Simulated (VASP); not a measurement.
OSZICAR of a VASP run on ZrN (space group Fm-3m):

File OSZICAR:
```
       N       E                     dE             d eps       ncg     rms          rms(c)
DAV:   1     0.103972927490E+03    0.10397E+03   -0.82256E+03  3480   0.116E+03
DAV:   2    -0.206592082860E+02   -0.12463E+03   -0.11812E+03  4184   0.329E+02
DAV:   3    -0.256208459424E+02   -0.49616E+01   -0.48872E+01  4592   0.628E+01
DAV:   4    -0.258027864224E+02   -0.18194E+00   -0.17988E+00  4744   0.115E+01
DAV:   5    -0.258080690849E+02   -0.52827E-02   -0.52820E-02  4716   0.156E+00    0.225E+01
DAV:   6    -0.225622106232E+02    0.32459E+01   -0.17530E+01  4120   0.330E+01    0.983E+00
DAV:   7    -0.224410429093E+02    0.12117E+00   -0.11645E+00  4564   0.844E+00    0.653E+00
DAV:   8    -0.224106722183E+02    0.30371E-01   -0.20909E-01  4048   0.396E+00    0.870E-01
DAV:   9    -0.224063500504E+02    0.43222E-02   -0.47239E-02  4420   0.145E+00    0.405E-01
DAV:  10    -0.224058764706E+02    0.47358E-03   -0.45577E-03  4048   0.735E-01    0.210E-01
DAV:  11    -0.224058478603E+02    0.28610E-04   -0.27632E-04  3936   0.202E-01    0.453E-02
DAV:  12    -0.224058431795E+02    0.46808E-05   -0.11369E-05  4744   0.347E-02    0.360E-03
DAV:  13    -0.224058431539E+02    0.25588E-07   -0.45056E-07  2484   0.855E-03
   1 F= -.22405843E+02 E0= -.22399415E+02  d E =-.128565E-01
```

Which electronic solver shows in the log?

It is blocked Davidson (ALGO = Normal, or the opening steps of other solvers). The INCAR had ALGO = Normal.

Can the final energy be trusted as converged?

The run converged. It stopped with EDIFF = 1E-6, NELM = 100 (LDA (Ceperley-Alder, Perdew-Zunger), plane waves, VASP's LDA PAW potentials (set 64)).

The structure is a typed ZrN crystal (Fm-3m). The cell was not relaxed at this level. The electron count is odd and the run is not spin-polarised, which forces a metal.
